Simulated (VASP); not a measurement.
# HfPbO3 (Pm-3m) in VASP: notebook

Aim: see how the results for HfPbO3 move with the level of theory and the settings. Levels: PBE0, HSE06. Tasks: single point.

All numbers are computed with VASP 6.6.1; they aren't measurements. Logs are shortened: lines on timing, memory, paths and dates and some standing lists are left out, and cuts for length are marked.

### Step 1. The cell of the first run

It takes space group Pm-3m (No. 221, cubic). Conventional cell: a = 4.132 Å, b = 4.132 Å, c = 4.132 Å, α = 90.00°, β = 90.00°, γ = 90.00°. Pb (site symmetry m-3m) has 12 O at 2.92 Å and 8 Hf at 3.58 Å within 3.8 Å. Within 2.7 Å of Hf (site symmetry m-3m) lie 6 O at 2.07 Å. O (site symmetry 4/mmm) has 2 Hf at 2.07 Å within 2.7 Å.

### Step 2. Single point, PBE0

Contents of POSCAR:

```
HfPbO3
1.0
    4.1319958667      0.0000000000      0.0000000000
    0.0000000000      4.1319958667      0.0000000000
    0.0000000000      0.0000000000      4.1319958667
Pb Hf O
1 1 3
Direct
    0.0000000000      0.0000000000      0.0000000000
    0.5000000000      0.5000000000      0.5000000000
    0.5000000000      0.5000000000      0.0000000000
    0.5000000000      0.0000000000      0.5000000000
    0.0000000000      0.5000000000      0.5000000000
```

Contents of INCAR.step1:

```
SYSTEM = HfPbO3
ALGO     = Normal         ! electronic algorithm
EDIFF    = 1E-5           ! SCF threshold, eV
ENCUT    = 520            ! plane-wave cutoff, eV
GGA      = PE             ! functional
ISIF     = 2              ! what is computed and relaxed
ISMEAR   = 0              ! smearing method
LASPH    = .TRUE.         ! aspherical terms in the spheres
LREAL    = .FALSE.        ! projectors in reciprocal space
LWAVE    = .TRUE.         ! write WAVECAR
NBANDS   = 29             ! bands
NELM     = 100            ! most SCF steps
PREC     = Accurate       ! precision mode
SIGMA    = 0.01           ! smearing width, eV
```

Contents of INCAR.step2:

```
SYSTEM = HfPbO3
AEXX     = 0.25           ! exact-exchange fraction
ALGO     = Normal         ! electronic algorithm
EDIFF    = 1E-6           ! SCF threshold, eV
ENCUT    = 520            ! plane-wave cutoff, eV
GGA      = PE             ! functional
ISIF     = 2              ! what is computed and relaxed
ISMEAR   = 0              ! smearing method
ISTART   = 1            
LASPH    = .TRUE.         ! aspherical terms in the spheres
LCHARG   = .TRUE.         ! write CHGCAR
LELF     = .TRUE.         ! ELF
LHFCALC  = .TRUE.         ! exact exchange
LREAL    = .FALSE.        ! projectors in reciprocal space
LVHAR    = .TRUE.       
LWAVE    = .FALSE.        ! write WAVECAR
NBANDS   = 29             ! bands
NELM     = 100            ! most SCF steps
PREC     = Accurate       ! precision mode
PRECFOCK = Fast         
SIGMA    = 0.01           ! smearing width, eV
```

Contents of KPOINTS:

```
k-points
0
G
  4 4 4
  0 0 0
```

Potentials or basis: VASP PAW PBE potentials, release 64 (Pb_d, Hf_pv, O).

Run with:

```console
$ cat potpaw_PBE.64/Pb_d/POTCAR potpaw_PBE.64/Hf_pv/POTCAR potpaw_PBE.64/O/POTCAR > POTCAR
$ cp INCAR.step1 INCAR
$ mpirun -np 1 vasp_std > vasp.out
$ cp INCAR.step2 INCAR
$ mpirun -np 1 vasp_std > vasp.out
```

OUTCAR:

```text
SYSTEM = HfPbO3
   AEXX = 0.25
   EDIFF = 1E-6
   ENCUT = 520
   GGA = PE
   ISIF = 2
   ISMEAR = 0
   ISTART = 1
   LASPH = .TRUE.
   LHFCALC = .TRUE.
   LREAL = .FALSE.
   NELM = 100
   PREC = Accurate
   PRECFOCK = Fast

 ion  position               nearest neighbor table
   1  0.000  0.000  0.000-   3 2.92   4 2.92   5 2.92   4 2.92   5 2.92   3 2.92   5 2.92   5 2.92
                             3 2.92   4 2.92   4 2.92   3 2.92   2 3.58   2 3.58   2 3.58   2 3.58
   2  0.500  0.500  0.500-   3 2.07   4 2.07   5 2.07   3 2.07   4 2.07   5 2.07   1 3.58   1 3.58
                             1 3.58   1 3.58   1 3.58   1 3.58   1 3.58   1 3.58
   3  0.500  0.500  0.000-   2 2.07   2 2.07   1 2.92   1 2.92   1 2.92   1 2.92
   4  0.500  0.000  0.500-   2 2.07   2 2.07   1 2.92   1 2.92   1 2.92   1 2.92
   5  0.000  0.500  0.500-   2 2.07   2 2.07   1 2.92   1 2.92   1 2.92   1 2.92

  LATTYP: Found a simple cubic cell.
 ALAT       =     4.1319958667

  Lattice vectors:

 A1 = (   4.1319958667,   0.0000000000,   0.0000000000)
 A2 = (   0.0000000000,   4.1319958667,   0.0000000000)
 A3 = (   0.0000000000,   0.0000000000,   4.1319958667)

Analysis of symmetry for initial positions (statically):
=====================================================================
 Subroutine PRICEL returns:
 Original cell was already a primitive cell.

 Routine SETGRP: Setting up the symmetry group for a
 simple cubic supercell.

 Subroutine GETGRP returns: Found 48 space group operations
 (whereof 48 operations were pure point group operations)
 out of a pool of 48 trial point group operations.

The static configuration has the point symmetry O_h .

Analysis of symmetry for dynamics (positions and initial velocities):
=====================================================================
 Subroutine PRICEL returns:
 Original cell was already a primitive cell.

 Routine SETGRP: Setting up the symmetry group for a
 simple cubic supercell.

 Subroutine GETGRP returns: Found 48 space group operations
 (whereof 48 operations were pure point group operations)
 out of a pool of 48 trial point group operations.

The dynamic configuration has the point symmetry O_h .

 Subroutine INISYM returns: Found 48 space group operations
 (whereof 48 operations are pure point group operations),
 and found     1 'primitive' translations

----------------------------------------------------------------------------------------
[... 94 lines left out ...]
   PSTRESS=    0.0 pullay stress
   NELECT =      42.0000    total number of electrons
   NUPDOWN=      -1.0000    fix difference up-down
   EMIN   =  10.00;   EMAX   =-10.00  energy-range for DOS
   EFERMI =   0.00;   METHOD = LEGACY
   ISMEAR =     0;   SIGMA  =   0.01  broadening in eV -4-tet -1-fermi 0-gaus
   EFERMI_NEDOS =   21; number of points for ismear=-14 and -15
   IALGO  =     38    algorithm
   IMIX   =      1    mixing-type and parameters
     AMIX     =   0.40;   BMIX     =  1.00
     AMIX_MAG =   1.60;   BMIX_MAG =  1.00
  volume/ion in A,a.u.               =      14.11        95.22
  Fermi-wavevector in a.u.,A,eV,Ry     =   1.377203  2.602537 25.806019  1.896689
  Thomas-Fermi vector in A             =   2.502378
   LORBIT       =      0    0 simple, 1 ext, 2 COOP (PROOUT), +10 PAW based schemes
   GGA     = PE    functional components
   LHFCALC =     T    Hartree Fock is set to
   PRECFOCK=fast      Normal, Fast or Accurate (Low or Medium for compatibility)
   ENCUT4O =  -1.0   cutoff for four orbital integrals eV
   NKREDX  =     1    reduce k-point grid by
   NKREDY  =     1    reduce k-point grid by
   NKREDZ  =     1    reduce k-point grid by
   AEXX    =    0.2500 exact exchange contribution
   HFSCREEN=    0.0000 screening length (either q_TF or 0.3 A-1)
   HFSCREENC=   0.0000 screening length for correlation (either q_TF or 0.3 A-1)
   ENCUTFOCK=  -1.0 apply spherical cutoff to Coloumb kernel
   IVDW    =     0    specifies the selected vdW correction
   LEPSILON=     F    determine dielectric tensor
   LRPA    =     F    only Hartree local field effects (RPA)
 non-spin polarized calculation
 Gauss-broadening in eV      SIGMA  =   0.01
  energy-cutoff  :      520.00
  volume of cell :       70.55
 maximum number of plane-waves:      1935
 NGX is ok and might be reduce to    32
  NGX = 18; NGY = 18; NGZ = 18

 number of electron      42.0000017 magnetization

 Free energy of the ion-electron system (eV)
  ---------------------------------------------------
  ext. energy  EPLUGINS =         0.00000000
  ---------------------------------------------------
  free energy    TOTEN  =       -52.66362756 eV

  energy without entropy =      -52.66362756  energy(sigma->0) =      -52.66362756

 E-fermi :   3.0372     XC(G=0):  -8.6949

 val. band max:        2.9821707785   @ k =   0.5000   0.0000   0.0000
 cond. band min:       7.2106536994   @ k =   0.5000   0.0000   0.0000
 fundamental gap:      4.2284829209
 Fermi energy:         3.0371525305

 k-point     1 :       0.0000    0.0000    0.0000
  band No.  band energies     occupation
      1     -27.4946      2.00000
      2     -27.4946      2.00000
      3     -27.4946      2.00000
      4     -16.0383      2.00000
      5     -15.2536      2.00000
      6     -15.2536      2.00000
[... 309 lines left out ...]
     28      15.7506      0.00000
     29      15.7506      0.00000

------------------------ aborting loop because EDIFF is reached ----------------------------------------

  FORCE on cell =-STRESS in cart. coord.  units (eV):
  Direction    XX          YY          ZZ          XY          YZ          ZX
  --------------------------------------------------------------------------------------
  -------------------------------------------------------------------------------------
  Total       -1.0126629     -1.0126629     -1.0126629     -0.0000000     -0.0000000      0.0000000
  in kB      -22.9983069    -22.9983069    -22.9983069     -0.0000000     -0.0000000      0.0000000
  external PRESSURE =     -22.9983069 kB  Pullay stress =       0.0000000 kB

 VOLUME and BASIS-vectors are now :
 -----------------------------------------------------------------------------
  energy-cutoff  :      520.00
  volume of cell :       70.55
      direct lattice vectors                 reciprocal lattice vectors
     4.131995867  0.000000000  0.000000000     0.242013795  0.000000000  0.000000000
     0.000000000  4.131995867  0.000000000     0.000000000  0.242013795  0.000000000
     0.000000000  0.000000000  4.131995867     0.000000000  0.000000000  0.242013795

 POSITION                                       TOTAL-FORCE (eV/Angst)
 -----------------------------------------------------------------------------------
      0.00000      0.00000      0.00000         0.000000      0.000000      0.000000
      2.06600      2.06600      2.06600         0.000000      0.000000      0.000000
      2.06600      2.06600      0.00000         0.000000      0.000000      0.000000
      2.06600      0.00000      2.06600         0.000000      0.000000      0.000000
      0.00000      2.06600      2.06600         0.000000      0.000000      0.000000
 -----------------------------------------------------------------------------------
    total drift:                               -0.000001     -0.000001      0.000000

  FREE ENERGIE OF THE ION-ELECTRON SYSTEM (eV)
  ---------------------------------------------------
  free  energy   TOTEN  =       -52.6636275640 eV

  energy  without entropy=      -52.6636275640  energy(sigma->0) =      -52.66362756
```

Wall time 16 min (1 thread of Intel Xeon Platinum 8488C (Sapphire Rapids), shared host); peak memory 0.2 GiB.

Results:

- Free energy: -52.6636 eV
- Pressure: -2.3 GPa
- Band gap on the k mesh: 4.23 eV

Caveat: the PAW data sets were made with another functional, which shifts forces and pressure a little; spin-orbit coupling is left out, which moves the levels of the heavy elements.

### Step 3. Single point, HSE06

POSCAR is that of step 2.

Contents of INCAR.step1:

```
SYSTEM = HfPbO3
PREC = Accurate ; ENCUT = 520
EDIFF = 1E-5 ; ISMEAR = 1
SIGMA = 0.001 ; LREAL = .False.
LASPH = .True. ; NELM = 60
ALGO = Normal ; ISIF = 2
LWAVE = .True. ; LCHARG = .False.
GGA = PE ; NBANDS = 29
```

Contents of INCAR.step2:

```
SYSTEM = HfPbO3
PREC = Accurate ; ENCUT = 520
EDIFF = 1E-6 ; ISMEAR = 1
SIGMA = 0.001 ; LREAL = .False.
LASPH = .True. ; NELM = 60
ALGO = Normal ; ISIF = 2
LWAVE = .False. ; LCHARG = .False.
GGA = PE ; LHFCALC = .True.
HFSCREEN = 0.2079 ; PRECFOCK = Fast
ISTART = 1 ; NBANDS = 29
```

Contents of KPOINTS:

```
Automatic mesh
0
Gamma
  4 4 4
  0 0 0
```

Potentials or basis: VASP PAW PBE potentials, release 64 (Pb_d, Hf_pv, O).

Run with:

```console
$ cat potpaw_PBE.64/Pb_d/POTCAR potpaw_PBE.64/Hf_pv/POTCAR potpaw_PBE.64/O/POTCAR > POTCAR
$ cp INCAR.step1 INCAR
$ mpirun -np 1 vasp_std > vasp.out
$ cp INCAR.step2 INCAR
$ mpirun -np 1 vasp_std > vasp.out
```

It took 35 min on 1 thread of Oxide Virtual Turin-like, shared host; peak memory 0.27 GiB.

It converged, with:

- Free energy: -49.4307 eV
- Pressure: -2.2 GPa
- Band gap on the k mesh: 3.53 eV

Levels at points of the mesh, in eV from the valence-band top:
```tsv
k point	band 17	band 18	band 19	band 20	band 21	band 22	band 23	band 24	band 25	band 26
(0.00, 0.00, 0.00)	-1.28	-1.28	-0.78	-0.78	-0.78	5.54	5.54	5.54	8.00	8.00
(0.50, 0.00, 0.00)	-2.13	-1.54	-0.79	-0.79	0.00	3.53	5.61	6.58	6.58	8.80
(0.50, 0.50, 0.00)	-2.38	-2.38	-1.55	-1.42	-0.18	5.63	5.73	5.73	8.08	8.08
(0.50, 0.50, 0.50)	-4.49	-4.49	-0.21	-0.21	-0.21	7.19	7.19	7.19	9.74	9.74
```

Caveat: the PAW data sets were made with another functional, which shifts forces and pressure a little; spin-orbit coupling is left out, which moves the levels of the heavy elements.
